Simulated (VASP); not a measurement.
VASP input:

POSCAR:
```
SnSe2
1
    1.9430788111    -3.3655903337     0.0000000000
    1.9430679076     3.3655032038     0.0000000000
    0.0000000000     0.0000000000     6.2627355518
Sn Se
1 2
Direct
  0.0000000000   0.0000000000   0.0000000000
  0.3333330000   0.6666670000   0.2500000000
  0.6666670000   0.3333330000   0.7500000000
```

File KPOINTS:
```
Automatic mesh
0
Gamma
5 5 3
0 0 0
```

**INCAR**
```
SYSTEM = SnSe2
PREC = Accurate
ENCUT = 400
EDIFF = 1E-6
NELM = 100
ALGO = Normal
LREAL = .FALSE.
LASPH = .TRUE.
ISMEAR = 0
SIGMA = 0.05
GGA = PE
LMAXMIX = 4
LWAVE = .FALSE.
LCHARG = .FALSE.
ISIF = 2
```

POTCAR, in this order: Sn_d Se (PBE.64 set). Program: vasp_std.

Task: One choice in this input is risky. Which, and does it do harm here?

Result: The risk: the lattice vectors carry noise near SYMPREC. Here it does harm the symmetry: VASP finds only 4 space group operations instead of 12, and so needs 24 irreducible k-points instead of 12. The results hardly suffer: the run (PBE GGA, plane waves, VASP's PBE PAW potentials (set 64)) converges to practically the same energy and pressure as with clean hexagonal lattice vectors.
OSZICAR:
```
       N       E                     dE             d eps       ncg     rms          rms(c)
DAV:   1     0.176308768240E+03    0.17631E+03   -0.10933E+04   824   0.144E+03
DAV:   2     0.645204359630E+01   -0.16986E+03   -0.16678E+03   881   0.344E+02
DAV:   3    -0.115442372712E+02   -0.17996E+02   -0.17467E+02  1064   0.112E+02
DAV:   4    -0.120794937839E+02   -0.53526E+00   -0.53491E+00   980   0.206E+01
DAV:   5    -0.120912823607E+02   -0.11789E-01   -0.11787E-01  1251   0.310E+00    0.478E+00
DAV:   6    -0.118309812495E+02    0.26030E+00   -0.65830E-01  1202   0.871E+00    0.311E+00
DAV:   7    -0.118161203192E+02    0.14861E-01   -0.15972E-01  1045   0.276E+00    0.102E+00
DAV:   8    -0.118163078245E+02   -0.18751E-03   -0.12779E-02  1023   0.115E+00    0.272E-01
DAV:   9    -0.118168976351E+02   -0.58981E-03   -0.15026E-03   947   0.321E-01    0.826E-02
DAV:  10    -0.118169121238E+02   -0.14489E-04   -0.13215E-04  1197   0.864E-02    0.323E-02
DAV:  11    -0.118169489165E+02   -0.36793E-04   -0.55966E-05   878   0.473E-02    0.104E-02
DAV:  12    -0.118169491366E+02   -0.22013E-06   -0.25476E-06   948   0.139E-02
   1 F= -.11816949E+02 E0= -.11816949E+02  d E =-.279821E-13
```

The compound is SnSe2 in the 1T layered structure. The cell was not relaxed at this level.
